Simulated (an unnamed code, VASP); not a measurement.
# ScTa2: VASP beside the unnamed code

Contents of INCAR:

```
SYSTEM = ScTa2
ALGO     = Normal         ! electronic algorithm
EDIFF    = 1E-6           ! SCF threshold, eV
EDIFFG   = -0.04          ! ionic threshold
ENCUT    = 600            ! plane-wave cutoff, eV
GGA      = PE             ! functional
IBRION   = 2              ! ionic algorithm
ISIF     = 3              ! what is computed and relaxed
ISMEAR   = 0              ! smearing method
LASPH    = .TRUE.         ! aspherical terms in the spheres
LCHARG   = .FALSE.        ! write CHGCAR
LREAL    = .FALSE.        ! projectors in reciprocal space
LWAVE    = .FALSE.        ! write WAVECAR
NELM     = 60             ! most SCF steps
NSW      = 90             ! ionic steps
PREC     = Accurate       ! precision mode
SIGMA    = 0.1            ! smearing width, eV
```

Contents of KPOINTS:

```
k-points
0
G
  6 6 4
  0 0 0
```

File POSCAR:

```
ScTa2
1.0
    3.6271724400      0.0000000000      0.0000000000
   -1.8135862200      3.1412234800      0.0000000000
    0.0000000000      0.0000000000      4.0768908900
Sc Ta
1 2
Direct
    0.0000000000      0.0000000000      0.0000000000
    0.6666666700      0.3333333300      0.5000000000
    0.3333333300      0.6666666700      0.5000000000
```

Input for the unnamed code:

```yaml
crystal:
  lattice:
    - [3.62717244, 0.0, 0.0]
    - [-1.81358622, 3.14122348, 0.0]
    - [0.0, 0.0, 4.07689089]
  atoms:
    - { symbol: Sc, position: [0.0, 0.0, 0.0] }
    - { symbol: Ta, position: [0.66666667, 0.33333333, 0.5] }
    - { symbol: Ta, position: [0.33333333, 0.66666667, 0.5] }
basis:
  ecutwfc: 420
kpoints:
  mp_grid: { grid: [6, 6, 4] }
hamiltonian:
  xc: pbe
scf:
  occupations: { method: gaussian, width: 0.1 }
  lower_state_search: "off"
output:
  forces: true
  stress: true
  eigenvalues: true
relax:
  adjacent_minimum: "off"
  f_tol: 0.04
  max_steps: 70
  cell: { stress_tol: 0.4 }
```

Change from the starting cell: species swapped into the ScB2 type (P6/mmm, No. 191).

Alike in both runs: task relaxation of cell and atoms; functional PBE; k mesh 6 × 6 × 4; occupations gaussian, width 0.1 eV; no spin polarisation.

```csv
,VASP,unnamed code
version,VASP 6.6.1,unnamed code
potentials or method,"VASP PAW PBE potentials, release 64 (Sc_sv, Ta_pv)","scalar-relativistic, plane waves, PAW"
plane-wave cutoff (eV),600,420
valence electrons in the cell,33,37
```

|  | VASP | unnamed code | unnamed code less VASP |
| --- | --- | --- | --- |
| gap on the k mesh at the Fermi level, each at its own relaxed structure (eV) | none | none | - |
| relaxed volume (Å³/atom) | 19.88 | 19.90 | +0.014 |
| relaxed cell length with the largest relative difference (Å) | 2.958 | 2.955 | -0.0030 |
| energy change over the relaxation (meV/atom) | -3016 | -2973 | +42.4 |

A gap of «none» marks a metal or a gap that the smearing closes. The two sets of potentials don't hold the same shells in valence.

Caveats: the k mesh is coarse (spacing up to 0.39 Å⁻¹), so the values aren't converged; the volume moved by over 15 % (VASP). The runs have no spin-orbit coupling, so splittings on Ta are missing.

Cost of the runs:

- unnamed code: 15 s of wall time on 1 thread of an Intel Xeon 6975P-C (Granite Rapids), started by `dft run input.yaml --threads 1 --pin off --max-ram 2560MiB --backend cpu --events-out ev --progress --plain --runs-dir out`.

Each run was timed once on a shared host, so it is rough. The unnamed code's time covers its whole relaxation, of 15 steps. The unnamed code was a development build. These times show the scale of the cost.
